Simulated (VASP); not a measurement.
Method: PBEsol GGA, VASP's PBE PAW potentials (set 64) (plane waves; VASP).

Input for VASP

KPOINTS:
```
Automatic mesh
0
Gamma
10 10 5
0 0 0
```

File POSCAR:
```
TiS2
1.0
  1.6670928488  -2.8874898634   0.0000000000
  1.6670928488   2.8874898634   0.0000000000
  0.0000000000   0.0000000000   5.7151809057
Ti S
1 2
Cartesian
  0.0000000000   0.0000000000   5.7151809057
  1.6670928488   0.9624985461   1.4357988057
  1.6670928488  -0.9624985461   4.2793821000
```

**INCAR**
```
ALGO  =  Normal
LREAL  =  .FALSE.   ! projection in real space or not
NELM  =  100
SIGMA  =  0.1   ! width (eV)
ISMEAR  =  1   ! Methfessel-Paxton
EDIFFG  =  -0.02   ! ionic stop
ISIF  =  3   ! ions, shape and volume
SYSTEM  =  TiS2
ENCUT  =  400
LCHARG  =  .FALSE.
NSW  =  60
PREC  =  Accurate
LMAXMIX  =  4
LASPH  =  .TRUE.   ! aspherical one-centre terms
IBRION  =  2
EDIFF  =  1E-6
GGA  =  PS
LWAVE  =  .FALSE.
```

POTCAR, in this order: Ti_sv S (PBE.64 set). Program: vasp_std.

Output of the run:

OUTCAR:
```
 ion  position               nearest neighbor table
   1  0.000  0.000  0.000-   2 2.40   3 2.40   3 2.40   2 2.40   3 2.40   2 2.40
   2  0.333  0.667  0.251-   1 2.40   1 2.40   1 2.40
   3  0.667  0.333  0.749-   1 2.40   1 2.40   1 2.40
  LATTYP: Found a hexagonal cell.
 ALAT       =     3.3341859993
 C/A-ratio  =     1.7141158013
 Subroutine PRICEL returns:
 Original cell was already a primitive cell.
 Subroutine GETGRP returns: Found 12 space group operations
The static configuration has the point symmetry D_3d.
The dynamic configuration has the point symmetry D_3d.
 Subroutine INISYM returns: Found 12 space group operations
 Subroutine IBZKPT returns following result:
 Found     58 irreducible k-points:

 Following reciprocal coordinates:
            Coordinates               Weight
  0.000000  0.000000  0.000000      1.000000
  0.100000 -0.000000  0.000000      6.000000
  0.200000 -0.000000  0.000000      6.000000
  0.300000  0.000000  0.000000      6.000000
  0.400000  0.000000  0.000000      6.000000
  0.500000  0.000000  0.000000      3.000000
  0.100000  0.100000  0.000000      6.000000
  0.200000  0.100000  0.000000     12.000000
  0.300000  0.100000  0.000000     12.000000
  0.400000  0.100000  0.000000     12.000000
  0.200000  0.200000  0.000000      6.000000
  0.300000  0.200000  0.000000     12.000000
  0.400000  0.200000  0.000000      6.000000
  0.300000  0.300000  0.000000      6.000000
  0.000000  0.000000  0.200000      2.000000
  0.100000 -0.000000  0.200000      6.000000
 -0.000000  0.100000  0.200000      6.000000
  0.200000 -0.000000  0.200000      6.000000
 -0.000000  0.200000  0.200000      6.000000
  0.300000  0.000000  0.200000      6.000000
  0.000000  0.300000  0.200000      6.000000
  0.400000  0.000000  0.200000      6.000000
  0.000000  0.400000  0.200000      6.000000
  0.500000  0.000000  0.200000      6.000000
  0.100000  0.100000  0.200000     12.000000
  0.200000  0.100000  0.200000     12.000000
 -0.100000  0.300000  0.200000     12.000000
  0.300000  0.100000  0.200000     12.000000
 -0.100000  0.400000  0.200000     12.000000
  0.400000  0.100000  0.200000     12.000000
 -0.100000  0.500000  0.200000     12.000000
  0.200000  0.200000  0.200000     12.000000
  0.300000  0.200000  0.200000     12.000000
 -0.200000  0.500000  0.200000     12.000000
  0.400000  0.200000  0.200000     12.000000
  0.300000  0.300000  0.200000     12.000000
  0.000000  0.000000  0.400000      2.000000
  0.100000 -0.000000  0.400000      6.000000
 -0.000000  0.100000  0.400000      6.000000
  0.200000 -0.000000  0.400000      6.000000
   k-points           NKPTS =     58   k-points in BZ     NKDIM =     58   number of bands    NBANDS=     16
   number of dos      NEDOS =    301   number of ions     NIONS =      3
   total plane-waves  NPLWV =  23040
   dimension x,y,z NGX =    24 NGY =   24 NGZ =   40
   dimension x,y,z NGXF=    48 NGYF=   48 NGZF=   80
   ions per type =               1   2
   PREC   = accura    normal or accurate (medium, high low for compatibility)
   ISTART =      0    job   : 0-new  1-cont  2-samecut
   ICHARG =      2    charge: 1-file 2-atom 10-const
   ISPIN  =      1    spin polarized calculation?
   LNONCOLLINEAR =      F non collinear calculations
   LSORBIT =      F    spin-orbit coupling
   INIWAV =      1    electr: 0-lowe 1-rand  2-diag
   ENCUT  =  400.0 eV  29.40 Ry    5.42 a.u.   5.44  5.44  9.32*2*pi/ulx,y,z
   NELM   =    100;   NELMIN=  2; NELMDL= -5     # of ELM steps
   EDIFF  = 0.1E-05   stopping-criterion for ELM
   LREAL  =      F    real-space projection
...
```

### OSZICAR
```
...
DAV:   5    -0.211335871968E+02    0.25576E-05   -0.37273E-05  2480   0.428E-02    0.130E-02
DAV:   6    -0.211335865270E+02    0.66978E-06   -0.53529E-06  2248   0.175E-02
   3 F= -.21133587E+02 E0= -.21133742E+02  d E =-.693961E-03
       N       E                     dE             d eps       ncg     rms          rms(c)
DAV:   1    -0.211350433126E+02   -0.14561E-02   -0.36903E-02  2176   0.235E+00    0.320E-01
DAV:   2    -0.211347941954E+02    0.24912E-03   -0.23879E-02  2368   0.138E+00    0.237E-01
DAV:   3    -0.211337685539E+02    0.10256E-02   -0.89120E-03  2416   0.675E-01    0.712E-02
DAV:   4    -0.211336864921E+02    0.82062E-04   -0.73633E-04  2496   0.240E-01    0.337E-02
DAV:   5    -0.211337000335E+02   -0.13541E-04   -0.48197E-05  2288   0.591E-02    0.147E-02
DAV:   6    -0.211337052754E+02   -0.52420E-05   -0.96520E-06  2928   0.169E-02    0.909E-03
DAV:   7    -0.211337090874E+02   -0.38119E-05   -0.45481E-06  2224   0.145E-02    0.238E-03
DAV:   8    -0.211337089318E+02    0.15557E-06   -0.12525E-06  1344   0.791E-03
   4 F= -.21133709E+02 E0= -.21133858E+02  d E =-.122405E-03
       N       E                     dE             d eps       ncg     rms          rms(c)
DAV:   1    -0.211348735682E+02   -0.11645E-02   -0.31825E-02  2160   0.219E+00    0.295E-01
DAV:   2    -0.211346661715E+02    0.20740E-03   -0.20461E-02  2352   0.129E+00    0.219E-01
DAV:   3    -0.211337878781E+02    0.87829E-03   -0.75631E-03  2424   0.623E-01    0.650E-02
DAV:   4    -0.211337197213E+02    0.68157E-04   -0.62572E-04  2480   0.221E-01    0.313E-02
DAV:   5    -0.211337316056E+02   -0.11884E-04   -0.41215E-05  2312   0.546E-02    0.139E-02
DAV:   6    -0.211337363790E+02   -0.47734E-05   -0.85852E-06  2920   0.160E-02    0.844E-03
DAV:   7    -0.211337397572E+02   -0.33781E-05   -0.39465E-06  2088   0.135E-02    0.218E-03
DAV:   8    -0.211337396062E+02    0.15095E-06   -0.10422E-06  1216   0.746E-03
   5 F= -.21133740E+02 E0= -.21133882E+02  d E =-.153079E-03
       N       E                     dE             d eps       ncg     rms          rms(c)
DAV:   1    -0.211338309742E+02   -0.91217E-04   -0.23558E-03  2048   0.494E-01    0.613E-02
DAV:   2    -0.211338279066E+02    0.30676E-05   -0.99284E-04  2352   0.273E-01    0.505E-02
DAV:   3    -0.211337869305E+02    0.40976E-04   -0.33924E-04  2456   0.135E-01    0.141E-02
DAV:   4    -0.211337832567E+02    0.36738E-05   -0.26271E-05  2528   0.440E-02    0.778E-03
DAV:   5    -0.211337838840E+02   -0.62730E-06   -0.14163E-06  1576   0.108E-02
   6 F= -.21133784E+02 E0= -.21133924E+02  d E =-.442778E-04
       N       E                     dE             d eps       ncg     rms          rms(c)
DAV:   1    -0.211343260670E+02   -0.54281E-03   -0.21098E-02  2016   0.148E+00    0.183E-01
DAV:   2    -0.211342993537E+02    0.26713E-04   -0.88588E-03  2344   0.814E-01    0.151E-01
DAV:   3    -0.211339359976E+02    0.36336E-03   -0.30474E-03  2448   0.403E-01    0.428E-02
DAV:   4    -0.211339045780E+02    0.31420E-04   -0.23969E-04  2504   0.133E-01    0.238E-02
DAV:   5    -0.211339083230E+02   -0.37450E-05   -0.14496E-05  2352   0.333E-02    0.985E-03
DAV:   6    -0.211339103089E+02   -0.19859E-05   -0.58306E-06  2536   0.127E-02    0.625E-03
DAV:   7    -0.211339113029E+02   -0.99397E-06   -0.92411E-07  1104   0.946E-03
   7 F= -.21133911E+02 E0= -.21134044E+02  d E =-.171697E-03
       N       E                     dE             d eps       ncg     rms          rms(c)
DAV:   1    -0.211358105892E+02   -0.19003E-02   -0.84707E-02  2024   0.296E+00    0.367E-01
DAV:   2    -0.211356979846E+02    0.11260E-03   -0.35438E-02  2320   0.163E+00    0.304E-01
DAV:   3    -0.211342400398E+02    0.14579E-02   -0.12443E-02  2448   0.812E-01    0.874E-02
DAV:   4    -0.211341095624E+02    0.13048E-03   -0.99821E-04  2488   0.274E-01    0.476E-02
DAV:   5    -0.211341222416E+02   -0.12679E-04   -0.62055E-05  2328   0.690E-02    0.193E-02
DAV:   6    -0.211341284922E+02   -0.62506E-05   -0.21992E-05  2952   0.247E-02    0.129E-02
DAV:   7    -0.211341313432E+02   -0.28510E-05   -0.41018E-06  1992   0.193E-02    0.396E-03
DAV:   8    -0.211341312009E+02    0.14226E-06   -0.64673E-07   976   0.565E-03
   8 F= -.21134131E+02 E0= -.21134248E+02  d E =-.391595E-03
       N       E                     dE             d eps       ncg     rms          rms(c)
DAV:   1    -0.211411392839E+02   -0.70079E-02   -0.33960E-01  2016   0.593E+00    0.731E-01
DAV:   2    -0.211407186564E+02    0.42063E-03   -0.14038E-01  2320   0.324E+00    0.613E-01
DAV:   3    -0.211348998989E+02    0.58188E-02   -0.50936E-02  2440   0.164E+00    0.179E-01
DAV:   4    -0.211343578734E+02    0.54203E-03   -0.42614E-03  2536   0.567E-01    0.958E-02
DAV:   5    -0.211344036196E+02   -0.45746E-04   -0.26302E-04  2304   0.143E-01    0.390E-02
DAV:   6    -0.211344270350E+02   -0.23415E-04   -0.85321E-05  2944   0.494E-02    0.267E-02
DAV:   7    -0.211344358101E+02   -0.87751E-05   -0.17398E-05  2136   0.398E-02    0.738E-03
DAV:   8    -0.211344356767E+02    0.13340E-06   -0.30221E-06  2048   0.111E-02
   9 F= -.21134436E+02 E0= -.21134524E+02  d E =-.696070E-03
       N       E                     dE             d eps       ncg     rms          rms(c)
DAV:   1    -0.211616491200E+02   -0.27213E-01   -0.13677E+00  2056   0.119E+01    0.146E+00
DAV:   2    -0.211590321762E+02    0.26169E-02   -0.55119E-01  2336   0.639E+00    0.120E+00
DAV:   3    -0.211362915768E+02    0.22741E-01   -0.20468E-01  2432   0.326E+00    0.354E-01
DAV:   4    -0.211341896227E+02    0.21020E-02   -0.17629E-02  2568   0.115E+00    0.192E-01
DAV:   5    -0.211343551431E+02   -0.16552E-03   -0.10794E-03  2304   0.303E-01    0.793E-02
DAV:   6    -0.211344449968E+02   -0.89854E-04   -0.28614E-04  2952   0.946E-02    0.517E-02
DAV:   7    -0.211344769261E+02   -0.31929E-04   -0.64244E-05  2232   0.735E-02    0.118E-02
DAV:   8    -0.211344771387E+02   -0.21256E-06   -0.13373E-05  2704   0.221E-02    0.811E-03
DAV:   9    -0.211344771974E+02   -0.58677E-07   -0.57148E-07  1056   0.592E-03
  10 F= -.21134477E+02 E0= -.21134570E+02  d E =-.737591E-03
       N       E                     dE             d eps       ncg     rms          rms(c)
DAV:   1    -0.211401138892E+02   -0.56368E-02   -0.27922E-01  1992   0.541E+00    0.683E-01
DAV:   2    -0.211403160403E+02   -0.20215E-03   -0.12680E-01  2336   0.308E+00    0.571E-01
DAV:   3    -0.211349019804E+02    0.54141E-02   -0.42401E-02  2448   0.151E+00    0.157E-01
DAV:   4    -0.211345007484E+02    0.40123E-03   -0.28601E-03  2480   0.457E-01    0.832E-02
DAV:   5    -0.211345348966E+02   -0.34148E-04   -0.17550E-04  2360   0.108E-01    0.354E-02
DAV:   6    -0.211345482130E+02   -0.13316E-04   -0.80000E-05  2936   0.470E-02    0.214E-02
DAV:   7    -0.211345514918E+02   -0.32788E-05   -0.12150E-05  2024   0.308E-02    0.776E-03
DAV:   8    -0.211345514400E+02    0.51763E-07   -0.34499E-06  1984   0.105E-02
  11 F= -.21134551E+02 E0= -.21134628E+02  d E =-.811834E-03
       N       E                     dE             d eps       ncg     rms          rms(c)
DAV:   1    -0.211359437736E+02   -0.13923E-02   -0.32370E-02  2256   0.232E+00    0.338E-01
DAV:   2    -0.211355879733E+02    0.35580E-03   -0.21689E-02  2288   0.136E+00    0.215E-01
DAV:   3    -0.211346239110E+02    0.96406E-03   -0.84312E-03  2432   0.651E-01    0.733E-02
DAV:   4    -0.211345473646E+02    0.76546E-04   -0.66535E-04  1952   0.240E-01    0.241E-02
DAV:   5    -0.211345579293E+02   -0.10565E-04   -0.55069E-05  2464   0.489E-02    0.188E-02
DAV:   6    -0.211345649359E+02   -0.70066E-05   -0.14590E-05  2984   0.220E-02    0.104E-02
DAV:   7    -0.211345669665E+02   -0.20306E-05   -0.47091E-06  2176   0.123E-02    0.420E-03
DAV:   8    -0.211345671089E+02   -0.14239E-06   -0.24720E-06  1544   0.830E-03
  12 F= -.21134567E+02 E0= -.21134643E+02  d E =-.156689E-04
```

**OUTCAR**
```
------------------------ aborting loop because EDIFF is reached ----------------------------------------
  FORCE on cell =-STRESS in cart. coord.  units (eV):
  Direction    XX          YY          ZZ          XY          YZ          ZX
  --------------------------------------------------------------------------------------
  Total       -0.0351606     -0.0351606     -0.0370979     -0.0000000      0.0000000     -0.0000000
  in kB       -1.0370230     -1.0370233     -1.0941598     -0.0000000      0.0000000     -0.0000000
  external PRESSURE =      -1.0560687 kB  Pullay stress =       0.0000000 kB
  volume of cell :       54.32
      direct lattice vectors                 reciprocal lattice vectors
     1.672309074 -2.896524634  0.000000000     0.298987793 -0.172620662 -0.000000000
     1.672309074  2.896524634 -0.000000000     0.298987793  0.172620662  0.000000000
     0.000000000 -0.000000000  5.607315033    -0.000000000  0.000000000  0.178338473
  FREE ENERGIE OF THE ION-ELECTRON SYSTEM (eV)
  ---------------------------------------------------
  free  energy   TOTEN  =       -21.1345671089 eV

  energy  without entropy=      -21.1347959209  energy(sigma->0) =      -21.13464338

 reached required accuracy - stopping structural energy minimisation
```
(Selected blocks of OUTCAR.)

**CONTCAR**
```
TiS2
   1.00000000000000
     1.6723090740805124   -2.8965246338581956    0.0000000000000000
     1.6723090740805124    2.8965246338581956   -0.0000000000000000
     0.0000000000000000   -0.0000000000000000    5.6073150330147721
  Ti              S
     1     2
Direct
     0.0000000000000000    0.0000000000000000    0.0000000000000000
     0.3333330000000032    0.6666669999999968    0.2550310667980228
     0.6666669999999968    0.3333330000000032    0.7449689332019774
```

**OUTCAR**
```
 val. band max:        5.8802493181   @ k =   0.0000   0.4000   0.4000

 cond. band min:       5.9922778440   @ k =   0.1000  -0.0000   0.0000


 Fermi energy:         5.9849197256

 k-point     1 :       0.0000    0.0000    0.0000
  band No.  band energies     occupation
      1     -51.2642      2.00000
      2     -27.6175      2.00000
      3     -27.5606      2.00000
      4     -27.5606      2.00000
      5      -8.0335      2.00000
      6      -6.1906      2.00000
      7       0.2685      2.00000
      8       3.2322      2.00000
      9       3.2322      2.00000
     10       6.0231      0.40286
     11       6.1964     -0.01086
     12       6.1964     -0.01085
     13       6.5252     -0.00000
     14       6.5252     -0.00000
     15       6.8153     -0.00000
     16       9.5639      0.00000

 k-point     2 :       0.1000   -0.0000    0.0000
  band No.  band energies     occupation
      1     -51.2627      2.00000
      2     -27.6143      2.00000
      3     -27.5764      2.00000
      4     -27.5641      2.00000
      5      -7.9052      2.00000
      6      -6.1608      2.00000
      7       0.4252      2.00000
      8       2.9867      2.00000
      9       3.2753      2.00000
     10       5.1845      2.00000
     11       5.6167      2.00000
     12       5.9923      0.87583
     13       6.6334     -0.00000
     14       7.0451     -0.00000
     15       7.1105     -0.00000
     16       9.3489      0.00000

 k-point     3 :       0.2000   -0.0000    0.0000
  band No.  band energies     occupation
      1     -51.2585      2.00000
      2     -27.6180      2.00000
      3     -27.6057      2.00000
      4     -27.5735      2.00000
      5      -7.5429      2.00000
      6      -6.0838      2.00000
      7       0.8721      2.00000
      8       2.4817      2.00000
      9       3.3674      2.00000
     10       3.6869      2.00000
     11       5.0046      2.00000
     12       5.5431      2.00000
     13       6.4812     -0.00000
...
```

Without a dispersion term in the relaxation, distances and binding between the weakly bound layers, chains or molecules are unreliable, and so is what depends on them.

The compound is TiS2 in the 1T layered structure. This run relaxes it. Symmetry was kept, so distortions that lower it aren't found. The start is the result of an earlier pass.
